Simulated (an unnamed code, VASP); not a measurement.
**ZrCoSeSIBr (1T-CoBrI under 1T-ZrSSe, AA') in two plane-wave programs**

Wanted: the spread between two codes on one cell, functional and k mesh. The structure shown is the start of the unnamed-code relaxation below; VASP solves that cell, so the two are compared at the walk's first step.

Calculated with the unnamed code; plane waves, with VASP 6.6.1 beside it; PBE with D3(BJ).

## (1) Starting point

The cell holds 6 atoms: 1 I, 1 Co, 1 Br, 1 Se, 1 Zr and 1 S. Its edges and angles: a = 3.710 Å, b = 3.710 Å, c = 49.215 Å, α = 90.0°, β = 90.0°, γ = 120.0°. Vacuum lies along c.

## (2) the unnamed code: relaxation, PBE with D3(BJ)

The unnamed code runs on its default PAW (the set named soft_2) files.

The two programs are compared at the cell with which this relaxation starts, whose forces are those of its first step.

File input.yaml:

```yaml
crystal:
  lattice:
    - [3.7101005, 0.0, 0.0]
    - [-1.85505025, 3.2130412836, 0.0]
    - [0.0, 0.0, 49.2148968554]
  atoms:
    - { symbol: I, position: [0.6666666667, 0.3333333333, 0.4073969729] }
    - { symbol: Co, position: [0.0, 0.0, 0.4380903273], spin: 3.0 }
    - { symbol: Br, position: [0.3333333333, 0.6666666667, 0.4614992721] }
    - { symbol: Se, position: [0.6666666667, 0.3333333333, 0.5255042828] }
    - { symbol: Zr, position: [0.3333333333, 0.6666666667, 0.5615641109] }
    - { symbol: S, position: [0.0, 0.0, 0.5926030271] }
  periodic: [true, true, false]
magnetization:
  spin_polarized: true
kpoints:
  mp_grid: { grid: [12, 12, 1] }
hamiltonian:
  xc: pbe
  dispersion: d3bj
scf:
  occupations: { method: fermi_dirac, width: 0.05 }
  convergence: { dr2_threshold: 1.0e-09 }
relax:
  f_tol: 0.004
  max_steps: 90
  cell: {}
output:
  write_potential: true
  write_density: true
  volumetric_format: npy
```

The run is started by

```bash
$ dft run input.yaml --threads 4 --pin off --max-ram 12288MiB --backend cpu --events-out ev --progress --plain --runs-dir out
```

Numbers of over 12 decimals in the logs are rounded to 6 here.

The log of the run:

```text
Warning: relax.cell: scf.convergence.dr2_threshold = 1e-9 eV is looser than the 1.64212923382e-10 eV advised for a relaxation that steers and ends on the stress (1e-10 eV for each atom of the cell: 6, times the square of relax.cell.stress_2d_tol = 0.05 N/m over 19.1 Å (the atoms' height at the walk's start and 5 Å past either face), 2.616e-2 GPa, over a crystal's default 0.05). What an SCF threshold leaves in a stress goes as its square root, and in the free energy as the threshold itself, and one threshold admits the most on a small cell: [figures from the program's tests cut] Set scf.convergence.dr2_threshold to 1.64212923382e-10 eV or tighter. [rest of the remark cut]
Engine: dft, x86_64-unknown-linux-gnu
Pseudopotentials: kind: paw
Pseudopotential: I, paw, valence charge 17, recommended cutoff 420 eV (normal), I.paw
Pseudopotential: Co, paw, valence charge 17, recommended cutoff 420 eV (normal), Co.paw
Pseudopotential: Br, paw, valence charge 7, recommended cutoff 420 eV (normal), Br.paw
Pseudopotential: Se, paw, valence charge 16, recommended cutoff 420 eV (normal), Se.paw
Pseudopotential: Zr, paw, valence charge 12, recommended cutoff 420 eV (normal), Zr.paw
Pseudopotential: S, paw, valence charge 6, recommended cutoff 420 eV (normal), S.paw
Functional definition: PBE
  parameter kappa = 0.804
  parameter beta = 0.066725
  exchange = pbe_x(kappa = kappa, mu = beta*pi^2/3)
  correlation = pbe_c(beta = beta)
Crystal: 6 atoms, lattice volume = 586.676 Å³
Basis set: ecut = 420 eV, 11481 PW (Γ), exchange–correlation on 50×50×720 points (8 copies of the dense FFT grid, shifted against one another)
Bands: 47, of which v1, the nominal top of the filled ones, is band 38 counted from 1 (37 counted from 0)
Symmetry: 6 space group operations
Space group: P3m1 (ITA 156), of the structure as read, at distance tolerance 8.4e-5 Å
Magnetic group: BNS 156.49 (UNI 1279), of the structure as read, at distance tolerance 8.4e-5 Å
k-points: 19 of 144 (time reversal used)
Non-local potential: I, projectors of the file, l = 0: 2, l = 1: 2, l = 2: 2, l = 3: 2
Non-local potential: Co, projectors of the file, l = 0: 3, l = 1: 2, l = 2: 3, l = 3: 1
Non-local potential: Br, projectors of the file, l = 0: 2, l = 1: 2, l = 2: 2
Non-local potential: Se, projectors of the file, l = 0: 2, l = 1: 2, l = 2: 3, l = 3: 1
Non-local potential: Zr, projectors of the file, l = 0: 3, l = 1: 2, l = 2: 2, l = 3: 2
Non-local potential: S, projectors of the file, l = 0: 2, l = 1: 2, l = 2: 2
PAW form: soft (Blöchl's): semilocal exchange-correlation on the pseudo side does not see the compensation charge
PAW one-centre angular grid: I, 590 points (default); XC on 64 Gauss nodes
PAW one-centre angular grid: Co, 590 points (default); XC on 64 Gauss nodes
PAW one-centre angular grid: Br, 110 points (default); XC on 64 Gauss nodes
PAW one-centre angular grid: Se, 590 points (default); XC on 64 Gauss nodes
PAW one-centre angular grid: Zr, 590 points (default); XC on 64 Gauss nodes
PAW one-centre angular grid: S, 110 points (default); XC on 64 Gauss nodes
Starting moments: Σ|m| = 3 μB on 1 of 6 sites
Initial wavefunctions: pseudopotential atomic-orbital guess
Functional: x = pbe(κ = 0.804, μ = 0.219515), c = pbe(β = 0.066725)
SCF iter   1: F=—  HF=-25982.849929 eV  |F-HF|=—  |Δ(HF+E_count)|=         —  Δρ=9.68e-3 (↑8.55e-3 ↓9.68e-3)  dr2=1.01e1  dr2_m=8.30e-2  M=3.050 μB ∫|m|=3.059 μB  β_m=0.30  ethr=3.10e-3  ⟨swp⟩=18.9  Hψ=12221  notcnv=0  defer=20
Mixer restart at iter 1: flushing history
preconditioner: auto → LDOS  [metal: Δε(μ)=0.010 eV  Ē_g=8.497 eV  σ=0.050 eV  W_gap=0.05  n_scr=30 (ndim 8)  ℏωp=9.6 eV  f_vac=0.736  D(μ)=7.96/eV (n_scr^D=24)]
spin=Collinear: LDOS preconditioning applied to the charge; magnetization (m = ρ↑ − ρ↓) channel mixes plain (no charge-response kernel on spin).
SCF iter   2: F=—  HF=-25982.701253 eV  |F-HF|=—  |Δ(HF+E_count)|=   1.49e-1  Δρ=7.02e-3 (↑6.86e-3 ↓7.02e-3)  dr2=3.83e0  dr2_m=8.91e-2  M=2.993 μB ∫|m|=3.006 μB  β_m=0.50  ethr=3.10e-3  ⟨swp⟩=2.8  Hψ=2910  notcnv=0  defer=89
SCF iter   3: F=—  HF=-25982.996362 eV  |F-HF|=—  |Δ(HF+E_count)|=   2.95e-1  Δρ=6.08e-3 (↑6.08e-3 ↓4.83e-3)  dr2=1.61e-1  dr2_m=1.37e-1  M=2.735 μB ∫|m|=2.770 μB  β_m=0.75  ethr=3.10e-3  ⟨swp⟩=3.6  Hψ=3106  notcnv=0  defer=89
[...]
iter 9 met the thresholds in force, and the SCF goes on: an eigenvalue changes by 0.10 meV, over its tolerance of 0.05 meV (output.eigenvalues, Limitations)
SCF iter   9: F=-25983.609887 eV  HF=-25983.609887 eV  |F-HF|=4.73e-10  |Δ(HF+E_count)|=  1.27e-10  Δρ=1.26e-7 (↑1.04e-7 ↓1.26e-7)  dr2=4.25e-10  dr2_m=8.47e-13  M=0.999 μB ∫|m|=1.098 μB  β_m=1.00  ethr=1.00e-12  ⟨swp⟩=9.3  Hψ=10328  notcnv=0  κ⁻¹=1.6e-2(r=2)
SCF iter  10: F=-25983.609887 eV  HF=-25983.609887 eV  |F-HF|=3.64e-11  |Δ(HF+E_count)|=  2.33e-10  Δρ=5.84e-8 (↑4.31e-8 ↓5.84e-8)  dr2=6.71e-11  dr2_m=3.43e-13  M=0.999 μB ∫|m|=1.098 μB  ethr=1.00e-12  ⟨swp⟩=7.1  Hψ=9173  notcnv=0
SCF 8 converged in 10 iterations: F = -25983.609887 eV  dr2 = 6.71e-11
relax step   8: F+E_penalty+E_count = -25983.60988713 eV  Δ(F+E_penalty+E_count) = +1.056e-4 eV  max|allowed force component| = 1.294e-3 eV/Å  Δτ_max = 0.0000 Å  P = -0.001 N/m  Ω = 584.343 Å³  fix = [c, alpha, beta]  reactions: c -0.000 N/m  stress off target by 8.33e-4 N/m on what of the cell is left free  SCF on the basis re-selected at this cell (its energy is not comparable with the rows above)  (10 SCF iters)
basis re-selected at this cell: Δ(F+E_penalty+E_count) = +1.056e-4 eV, ΔP = +0.001 N/m vs the last step (what re-selecting the basis moved, of the pressure what is left beyond the Pulay correction that the steps carried, after the strain that the cell walked since its last selection, with what the two solves' SCF thresholds leave and, on support functions, any second-order correction that the steps lacked; it is no m [...]
WARN: The output density's exchange-correlation potential varies sharply where the density is thin. Do not read a vacuum level from v_tot or v_xc, or from such a field of the output density. On a cell that repeats whose density bears no net charge and no dipole along the vacuum's axis use v_es (v_loc + v_h of the components); under efield.dipole_correction with no amplitude use v_es + v_field, which holds any externa [...]
SCF converged after 10 iterations
an eigenvalue changed by more than its tolerance at an iteration that met the thresholds in force, so the SCF went on 3 times, its first undamped step at iteration 7: the last check found none over its tolerance
Magnetization: 0.9993 μB (37.9997 up, 37.0003 down)
Absolute magnetization: 1.0982 μB (∫|ρ↑−ρ↓|, with the PAW one-centre terms)
Spin contamination: 0.0522 ħ² per cell (⟨S²⟩ above its minimum at these occupations)
Per-site moments (μB) at R_I (Å): [(-0.0082116, 1.072325), (0.924108, 1.037967), (0.026934, 1.037967), (-0.000615903, 1.112765), (0.00471616, 1.053986), (0.00104096, 1.053986)]
Free energy (F): -25983.609887 eV
Harris-Foulkes:  -25983.609887 eV  (|F-HF|=3.64e-11)
Internal energy: -25983.585008 eV  (E = F + TS)
E sigma→0 (E₀):  -25983.597448 eV
Entropy (-TS):   -0.024879 eV (-4.147 meV/atom)
Fermi energy:    -4.882720 eV
--- Per-component energies (eV) ---
  E_band       = -2293.364811
  E_kinetic    = 1332.285711
  E_local      = -380705.538194  (includes V_loc(G=0)·N_el)
  E_nonlocal   = -45.980753
  E_hartree    = 189363.929217
  E_xc         = -913.314980
  E_vxc        = -812.268618  (∫ρ·V_xc dr)
  E_paw        = -14047.826971  (= ΣΔE_a)
  E_vpaw       = -789.719038  (= ΣTr[D̂ρ^β])
  E_aug_tail   = -0.000492  (compensation charges beyond the density's cutoff)
  E_ewald      = 179034.628592
  E_disp       = -1.767138  (pairwise vdW)
  E_smearing   = -0.024879  (= −TS)
  E_closure    = 0.000000  (closes the sum)
  Σ components = -25983.609887   (vs F -25983.609887, Δ=0.00e0)
--- Forces (eV/Å), atoms counted from 1 ---
  atom   1  I      0.00000000     0.00000000    -0.00005466
  atom   2  Co     0.00000000    -0.00000000     0.00035596
  atom   3  Br    -0.00000000     0.00000000    -0.00044365
  atom   4  Se    -0.00000000    -0.00000000    -0.00057161
  atom   5  Zr     0.00000000     0.00000000     0.00129450
  atom   6  S      0.00000000     0.00000000    -0.00058018
  max |Σ_I F_I| component: 3.57e-7 eV/Å
--- 2D stress c σ (N/m, compression-positive) ---
       -0.000833       0.000000      -0.000000
        0.000000      -0.000833       0.000000
       -0.000000       0.000000      -0.000000
  P = ½ c Tr σ = -0.0008 N/m
--- Band table (eV; the first three rows and the last of 38) ---
  k-point 0 ↑: bands = [... 34 lower, -5.8392, -5.3541, -5.3541, -4.2973, -4.2973, -4.0836, -4.0836, -3.3218, ... 5 higher]
  k-point 1 ↑: bands = [... 34 lower, -5.8869, -5.6823, -5.5906, -4.5955, -4.3722, -4.0091, -3.8102, -3.1726, ... 5 higher]
  k-point 2 ↑: bands = [... 34 lower, -5.9871, -5.8453, -5.5930, -5.0592, -4.5249, -4.1034, -3.3307, -2.8721, ... 5 higher]
  k-point 18 ↓: bands = [... 34 lower, -5.6195, -5.3612, -5.2621, -4.1151, -3.7220, -3.3056, -2.8282, -2.6054, ... 5 higher]
  the weakly bound empty levels are not read free of the cell's end (no_gap_told)
--- Relaxed structure (7 steps of the walk, 7 accepted, 1 SCFs on fresh bases) ---
  F+E_penalty+E_count = -25983.60988713 eV   max|allowed force component| = 1.294e-3 eV/Å   (the final SCF, on the basis selected at the relaxed cell)
  cell:  # Å, volume = 584.3434 Å³
    - [3.702716, 0, 0]
    - [-1.851358, 3.206647, 0]
    - [0, 0, 49.2148968554]
  atoms:
    - { symbol: I, position: [0.666667, 0.333333, 0.407253] }
    - { symbol: Co, position: [-1.9231465235927838e-18, 0, 0.437307] }
    - { symbol: Br, position: [0.333333, 0.666667, 0.464276] }
    - { symbol: Se, position: [0.666667, 0.333333, 0.527508] }
    - { symbol: Zr, position: [0.333333, 0.666667, 0.560939] }
    - { symbol: S, position: [-7.921758230775404e-18, 0, 0.589376] }
```

It took 3 min on 4 threads of AMD EPYC 9R14 (Zen 4), shared host; peak memory 1.7 GiB.

The column dr2 measures how far the density is from self-consistency, as an energy; F and HF (Harris–Foulkes) agree once it is small.

[end of part 1 of 2]

[Lines on the potential files, build, host, timing and source positions are cut from VASP's logs without a mark.]

[Logs are printed without paths, hosts, clocks, repeated set-up lines and the standing remarks that a program may print on its own settings, such as how far it seeks lower states.]

[Hosts, paths, dates, database ids (printed as entryN), source tags and the programs' standing remarks are cut or masked in the printed files.]

[VASP runs that did not converge can be left out without a line of their own.]
